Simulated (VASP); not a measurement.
Input:

```
Ca2MgPd2
1.0
   -2.15923     2.95058     4.45458
    2.15923    -2.95058     4.45458
    2.15923     2.95058    -4.45458
Ca Mg Pd
2 1 2
Cartesian
 -0.02042   2.93742   1.77352
  2.13679  -0.04225   2.69798
 -0.00320   0.06557   0.06943
 -0.00591   1.31644   4.40448
  2.21119   1.62398  -0.03625
```

Method: LDA (Ceperley-Alder, Perdew-Zunger), VASP's LDA PAW potentials (set 64) (plane waves; VASP). Numerical set-up: 300 eV cut-off, 4×4×5 Γ-centred mesh, Fermi-Dirac smearing of 0.10 eV, potentials Ca_sv Mg Pd.

At this cut-off the stress carries a Pulay error, which pulls relaxed volumes low. Energy and stress use the plane-wave basis of the starting cell.

Question: The ions, cell shape and volume are relaxed. Which structure does the run end with?

Answer: 
```
Ca2MgPd2
1.0
   -2.12322     2.86786     4.28259
    2.14582    -2.87805     4.30021
    2.11315     2.87110    -4.28944
Ca Mg Pd
2 1 2
Cartesian
  0.00210   2.86750   1.71212
  2.13489  -0.00607   2.58139
 -0.00014   0.00048   0.00131
  0.00400   1.34429   4.28667
  2.13064   1.51559   0.00524
```
A symmetry search at a tolerance of 0.03 Å gives C2/m (12). The undisplaced starting cell is Immm (71), and the relaxed cell is close to it. The small distortion that remains is no sign of a real monoclinic phase: the start was displaced, and the 4×4×5 mesh doesn't keep the symmetry of the body-centred lattice.

Question: How do energy and volume change from the first to the last step?

Answer: The energy (σ→0) changes by -38.1 meV/atom and the volume by -7.6 %, in 15 ionic steps.

| step | E(σ→0) (eV) | max force (eV/Å) | pressure (GPa) | volume (Å³) |
|---|---|---|---|---|
| 1 | -22.5832 | 0.509 | -4.08 | 113.52 |
| 2 | -22.7263 | 0.487 | 0.83 | 104.28 |
| 3 | -22.7265 | 0.490 | 0.64 | 104.56 |
| 4 | -22.7554 | 0.239 | 0.39 | 104.55 |
| 5 | -22.7627 | 0.151 | 0.28 | 104.53 |
| 6 | -22.7692 | 0.106 | -0.16 | 105.16 |
| 7 | -22.7704 | 0.087 | -0.48 | 105.64 |
| 8 | -22.7721 | 0.067 | 0.16 | 104.66 |
| 9 | -22.7722 | 0.069 | 0.06 | 104.82 |
| 10 | -22.7730 | 0.049 | 0.06 | 104.81 |
| 11 | -22.7735 | 0.024 | 0.05 | 104.79 |
| 12 | -22.7736 | 0.012 | -0.05 | 104.96 |
| 13 | -22.7736 | 0.010 | -0.07 | 104.99 |
| 14 | -22.7737 | 0.010 | 0.05 | 104.83 |
| 15 | -22.7737 | 0.006 | 0.00 | 104.89 |

The structure comes from a computed database's Ca2MgPd2 entry; how it stands against other phases isn't given here. In the starting cell atoms are displaced from their ideal sites. This run relaxes it. The k-mesh is coarse (spacing up to 0.41 per Å, 2π included), so the numbers may not be converged in it. The run is one of a series of settings (EDIFFG = -0.01, IBRION = 2, ISIF = 3, NSW = 50 against the base run), some of them coarse on purpose.
